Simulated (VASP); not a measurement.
A convergence study with VASP on MgH$_{2}$ (rutile): a few settings are varied, all else stays as given below, so the limit is that of these other settings. The cell's lengths are 1 % over those of the tabulated start and one atom is moved, so it is off equilibrium.

```
CELL_PARAMETERS angstrom
      4.56520     0.00000     0.00000
      0.00000     4.56520     0.00000
      0.00000     0.00000     3.05020
ATOMIC_POSITIONS crystal
  Mg 0.00000 0.00000 0.00000
  Mg 0.50000 0.50000 0.50000
  H  0.30400 0.30400 0.00000
  H  0.80400 0.19600 0.50000
  H  0.19600 0.80400 0.50000
  H  0.70927 0.69600 0.00000
```

Calculation: PBE GGA, VASP's PBE PAW potentials (set 64) (plane waves; VASP 6.6.1). The last row used: LREAL = Auto, 600 eV cut-off, 4×4×6 Γ-centred mesh, Gaussian smearing of 0.050 eV, potentials Mg H.

Gaps are read on the run's mesh, which can miss a band edge.

```tsv
setting	E (eV/atom)	pressure (GPa)	largest force (eV/Å)	gap on the mesh (eV)	plane waves
ENCUT = 300, LREAL = .FALSE., PREC = Normal	-2.9299	-3.22	0.272	3.697	768
ENCUT = 400, LREAL = .FALSE., PREC = Normal	-2.9367	-2.32	0.271	3.708	1202
ENCUT = 500, LREAL = .FALSE., PREC = Normal	-2.9385	-1.96	0.270	3.712	1639
ENCUT = 600, LREAL = .FALSE., PREC = Normal	-2.9389	-1.84	0.270	3.712	2156
ENCUT = 500, LREAL = .FALSE., PREC = Accurate	-2.9385	-1.96	0.270	3.712	1639
ENCUT = 600, LREAL = .FALSE., PREC = Accurate	-2.9389	-1.84	0.270	3.712	2156
ENCUT = 300, LREAL = Auto, PREC = Normal	-2.9301	-3.22	0.272	3.697	768
ENCUT = 400, LREAL = Auto, PREC = Normal	-2.9368	-2.33	0.271	3.708	1202
ENCUT = 500, LREAL = Auto, PREC = Normal	-2.9385	-1.97	0.270	3.711	1639
ENCUT = 600, LREAL = Auto, PREC = Normal	-2.9388	-1.85	0.270	3.712	2156
ENCUT = 300, LREAL = Auto, PREC = Accurate	-2.9300	-3.23	0.272	3.697	768
ENCUT = 400, LREAL = Auto, PREC = Accurate	-2.9367	-2.31	0.271	3.707	1202
ENCUT = 500, LREAL = Auto, PREC = Accurate	-2.9385	-1.95	0.271	3.712	1639
ENCUT = 600, LREAL = Auto, PREC = Accurate	-2.9389	-1.85	0.270	3.712	2156
```

Left out are rungs that failed or repeat a setting and relaxations that didn't move; long series are thinned to 24 rows.

The compound is MgH2 in the rutile structure. The cell was not relaxed at this level, it is distorted from the ideal structure.
